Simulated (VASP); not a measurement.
A convergence study with VASP on HfN (rock salt): one setting is varied, all else stays as given below, so the limit is that of these other settings. The cell's lengths are 1 % over those of the tabulated start and one atom is moved, so it is off equilibrium.

```
CELL_PARAMETERS angstrom
      0.00000     2.28260     2.28260
      2.28260     0.00000     2.28260
      2.28260     2.28260     0.00000
ATOMIC_POSITIONS crystal
  Hf 0.00000 0.00000 0.00000
  N  0.48673 0.51327 0.51327
```

Level of theory: PBE GGA, VASP's PBE PAW potentials (set 64) (plane waves; VASP). The tightest run used: 1000 eV cut-off, 15×15×15 Γ-centred mesh, first-order Methfessel-Paxton smearing of 0.10 eV, potentials Hf_pv N.

Task: The settings run are ENCUT = 250; ENCUT = 300; ENCUT = 350; ENCUT = 400; ENCUT = 450; ENCUT = 500; ENCUT = 550; ENCUT = 600; ENCUT = 650; ENCUT = 700; ENCUT = 750; ENCUT = 800; ENCUT = 850; ENCUT = 1000. From which on does the stress (every component) stay within 0.5 GPa of the tightest run?

Result: From ENCUT = 500 on: it is off by 0.21 there and by no more than 0.5 in any finer run, while ENCUT = 450 is off by 0.86.
```
setting       E (eV/atom)  pressure (GPa)  largest force (eV/Å)  plane waves  difference judged (GPa)
------------  -----------  --------------  --------------------  -----------  -----------------------
ENCUT = 250      -10.8909          -41.21                 0.618          222                    36.62
ENCUT = 300      -10.8656          -22.92                 0.611          295                    18.29
ENCUT = 350      -10.8549          -13.23                 0.624          364                     8.57
ENCUT = 400      -10.8665           -7.80                 0.631          445                     3.15
ENCUT = 450      -10.8667           -5.51                 0.631          533                     0.86
ENCUT = 500      -10.8655           -4.86                 0.630          620                     0.21
ENCUT = 550      -10.8655           -4.82                 0.630          725                     0.16
ENCUT = 600      -10.8664           -4.91                 0.631          821                     0.25
ENCUT = 650      -10.8675           -4.94                 0.631          914                     0.28
ENCUT = 700      -10.8683           -4.91                 0.632         1018                     0.25
ENCUT = 750      -10.8688           -4.82                 0.632         1125                     0.16
ENCUT = 800      -10.8690           -4.75                 0.632         1243                     0.10
ENCUT = 850      -10.8691           -4.70                 0.632         1363                     0.05
ENCUT = 1000     -10.8692           -4.66                 0.632         1735                     0.00
```

Left out are rungs that failed or repeat a setting and relaxations that didn't move; long series are thinned to 24 rows.

The compound is HfN in the rock salt structure. The cell was not relaxed at this level, it is distorted from the ideal structure. The electron count is odd and the run is not spin-polarised, which forces a metal.
